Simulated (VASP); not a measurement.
Level of theory: PBEsol GGA, VASP's PBE PAW potentials (set 64) (plane waves; VASP).

A VASP calculation is set up with these files.

INCAR:
```
ALGO = Normal
EDIFF = 1E-7
ENCUT = 400
GGA = PS
IBRION = 6
ISIF = 2
ISMEAR = 1
LASPH = .True.
LCHARG = .False.
LMAXMIX = 4
LREAL = .False.
LWAVE = .False.
NELM = 100
NFREE = 2
NSW = 1
POTIM = 0.015
PREC = Accurate
SIGMA = 0.1
SYSTEM = Rb
```

POSCAR:
```
Rb
14.4839550
 -0.5773502679   0.5773502679   0.5773502679
  0.5773502679  -0.5773502679   0.5773502679
  0.5773502679   0.5773502679  -0.5773502679
Rb
27
Cartesian
  0.0000000000   0.0000000000   0.0000000000
  0.1924500893   0.1924500893  -0.1924500893
  0.3849001786   0.3849001786  -0.3849001786
  0.1924500893  -0.1924500893   0.1924500893
  0.3849001786   0.0000000000  -0.0000000000
  0.5773502679   0.1924500893  -0.1924500893
  0.3849001786  -0.3849001786   0.3849001786
  0.5773502679  -0.1924500893   0.1924500893
  0.7698003573   0.0000000000  -0.0000000000
 -0.1924500893   0.1924500893   0.1924500893
  0.0000000000   0.3849001786  -0.0000000000
  0.1924500893   0.5773502679  -0.1924500893
  0.0000000000  -0.0000000000   0.3849001786
  0.1924500893   0.1924500893   0.1924500893
  0.3849001786   0.3849001786  -0.0000000001
  0.1924500893  -0.1924500893   0.5773502679
  0.3849001786  -0.0000000001   0.3849001786
  0.5773502680   0.1924500893   0.1924500893
 -0.3849001786   0.3849001786   0.3849001786
 -0.1924500893   0.5773502679   0.1924500893
  0.0000000000   0.7698003573  -0.0000000000
 -0.1924500893   0.1924500893   0.5773502679
 -0.0000000001   0.3849001786   0.3849001786
  0.1924500893   0.5773502680   0.1924500893
  0.0000000000  -0.0000000000   0.7698003573
  0.1924500893   0.1924500893   0.5773502680
  0.3849001786   0.3849001786   0.3849001786
```

### KPOINTS
```
Automatic mesh
0
Gamma
3 3 3
0 0 0
```

POTCAR, in this order: Rb_sv (PBE.64 set). Program: vasp_std.

Output of the run:

**OSZICAR**
```
       N       E                     dE             d eps       ncg     rms          rms(c)
DAV:   1     0.183676411450E+04    0.18368E+04   -0.82302E+04  1288   0.106E+03
DAV:   2     0.207039055605E+03   -0.16297E+04   -0.16067E+04  1404   0.267E+02
DAV:   3    -0.180599946801E+02   -0.22510E+03   -0.22349E+03  1600   0.855E+01
DAV:   4    -0.272223075232E+02   -0.91623E+01   -0.91216E+01  1408   0.197E+01
DAV:   5    -0.277376144927E+02   -0.51531E+00   -0.51491E+00  1792   0.376E+00    0.590E+00
DAV:   6    -0.277313756953E+02    0.62388E-02   -0.17347E-01  1392   0.926E-01    0.358E+00
DAV:   7    -0.277377873663E+02   -0.64117E-02   -0.10819E-01  1504   0.665E-01    0.298E-01
DAV:   8    -0.277397156117E+02   -0.19282E-02   -0.62243E-03  1480   0.160E-01    0.999E-02
DAV:   9    -0.277400785605E+02   -0.36295E-03   -0.53317E-04  1424   0.634E-02    0.366E-02
DAV:  10    -0.277401114093E+02   -0.32849E-04   -0.14324E-04  1288   0.237E-02    0.103E-02
DAV:  11    -0.277401120464E+02   -0.63717E-06   -0.11638E-05  1768   0.598E-03    0.328E-03
DAV:  12    -0.277401117007E+02    0.34570E-06   -0.41361E-07  1048   0.145E-03    0.129E-03
DAV:  13    -0.277401115262E+02    0.17449E-06   -0.29164E-08   744   0.487E-04    0.509E-04
DAV:  14    -0.277401115190E+02    0.72905E-08   -0.87156E-09   688   0.269E-04
   1 F= -.27740112E+02 E0= -.27730514E+02  d E =-.287937E-01
 Found     1 degrees of freedom:
       N       E                     dE             d eps       ncg     rms          rms(c)
DAV:   1    -0.277391136280E+02    0.99790E-03   -0.45082E-01  1810   0.133E+00    0.827E-02
DAV:   2    -0.277400259974E+02   -0.91237E-03   -0.99415E-03  1860   0.219E-01    0.363E-02
DAV:   3    -0.277400797343E+02   -0.53737E-04   -0.76332E-04  2551   0.398E-02    0.248E-02
DAV:   4    -0.277400758153E+02    0.39190E-05   -0.78392E-06  2048   0.645E-03    0.187E-02
DAV:   5    -0.277400721236E+02    0.36917E-05   -0.50325E-06  1983   0.598E-03    0.988E-03
DAV:   6    -0.277400714544E+02    0.66921E-06   -0.28616E-06  2032   0.390E-03    0.383E-03
DAV:   7    -0.277400714875E+02   -0.33135E-07   -0.10548E-06  2294   0.131E-03    0.105E-03
DAV:   8    -0.277400714874E+02    0.15280E-09   -0.93527E-08  1093   0.813E-04
   2 F= -.27740071E+02 E0= -.27730474E+02  d E =-.287927E-01
       N       E                     dE             d eps       ncg     rms          rms(c)
DAV:   1    -0.277370517233E+02    0.30198E-02   -0.14025E+00  1750   0.218E+00    0.129E-01
DAV:   2    -0.277399263752E+02   -0.28747E-02   -0.30758E-02  1848   0.380E-01    0.553E-02
DAV:   3    -0.277400910788E+02   -0.16470E-03   -0.21884E-03  2671   0.698E-02    0.385E-02
DAV:   4    -0.277400807951E+02    0.10284E-04   -0.22402E-05  2048   0.106E-02    0.282E-02
DAV:   5    -0.277400719631E+02    0.88320E-05   -0.17211E-05  1887   0.108E-02    0.130E-02
DAV:   6    -0.277400713475E+02    0.61558E-06   -0.60773E-06  2048   0.532E-03    0.446E-03
DAV:   7    -0.277400714953E+02   -0.14780E-06   -0.20420E-06  2495   0.185E-03    0.140E-03
DAV:   8    -0.277400714982E+02   -0.28631E-08   -0.10742E-07  1213   0.835E-04
   3 F= -.27740071E+02 E0= -.27730474E+02  d E =-.287927E-01
```

### OUTCAR
```
------------------------ aborting loop because EDIFF is reached ----------------------------------------
  FORCE on cell =-STRESS in cart. coord.  units (eV):
  Direction    XX          YY          ZZ          XY          YZ          ZX
  --------------------------------------------------------------------------------------
  Total       -0.2683769     -0.2682193     -0.2682193      0.0000000      0.0000000      0.0000000
  in kB       -0.1838299     -0.1837219     -0.1837219      0.0000000      0.0000000      0.0000000
  external PRESSURE =      -0.1837579 kB  Pullay stress =       0.0000000 kB
  volume of cell :     2339.05
      direct lattice vectors                 reciprocal lattice vectors
    -8.362315300  8.362315300  8.362315300     0.000000000  0.059792053  0.059792053
     8.362315300 -8.362315300  8.362315300     0.059792053  0.000000000  0.059792053
     8.362315300  8.362315300 -8.362315300     0.059792053  0.059792053  0.000000000
 POSITION                                       TOTAL-FORCE (eV/Angst)
 -----------------------------------------------------------------------------------
     -0.01500      0.00000      0.00000         0.005370      0.000000     -0.000000
      2.78744      2.78744     -2.78744        -0.000628     -0.000686      0.000686
      5.57488      5.57488     -5.57488        -0.000630     -0.000697      0.000697
      2.78744     -2.78744      2.78744        -0.000628      0.000686     -0.000686
      5.57488      0.00000      0.00000        -0.000279      0.000000     -0.000000
      8.36232      2.78744     -2.78744        -0.000008     -0.000000      0.000000
      5.57488     -5.57488      5.57488        -0.000630      0.000697     -0.000697
      8.36232     -2.78744      2.78744        -0.000008      0.000000     -0.000000
     11.14975      0.00000      0.00000        -0.000298      0.000000     -0.000000
     -2.78744      2.78744      2.78744        -0.000630      0.000697      0.000697
      0.00000      5.57488      0.00000        -0.000004     -0.000001     -0.000000
      2.78744      8.36232     -2.78744         0.000036      0.000000     -0.000035
      0.00000      0.00000      5.57488        -0.000004      0.000000     -0.000001
      2.78744      2.78744      2.78744        -0.000628     -0.000686     -0.000686
      5.57488      5.57488     -0.00000         0.000036      0.000035     -0.000000
      2.78744     -2.78744      8.36232         0.000036     -0.000035     -0.000000
      5.57488     -0.00000      5.57488         0.000036      0.000000      0.000035
      8.36232      2.78744      2.78744        -0.000008     -0.000000     -0.000000
     -5.57488      5.57488      5.57488        -0.000628      0.000686      0.000686
     -2.78744      8.36232      2.78744         0.000036     -0.000000     -0.000035
      0.00000     11.14975      0.00000        -0.000004      0.000001     -0.000000
     -2.78744      2.78744      8.36232         0.000036     -0.000035     -0.000000
     -0.00000      5.57488      5.57488        -0.000008      0.000000      0.000000
      2.78744      8.36232      2.78744         0.000036     -0.000000      0.000035
      0.00000      0.00000     11.14975        -0.000004      0.000000      0.000001
      2.78744      2.78744      8.36232         0.000036      0.000035     -0.000000
      5.57488      5.57488      5.57488        -0.000630     -0.000697     -0.000697
 -----------------------------------------------------------------------------------
    total drift:                               -0.000034     -0.000000     -0.000000
  FREE ENERGIE OF THE ION-ELECTRON SYSTEM (eV)
  ---------------------------------------------------
  free  energy   TOTEN  =       -27.7400714982 eV

  energy  without entropy=      -27.7112788377  energy(sigma->0) =      -27.73047394
```
(Selected blocks of OUTCAR.)

The cell is a supercell, built from Rb (bcc).
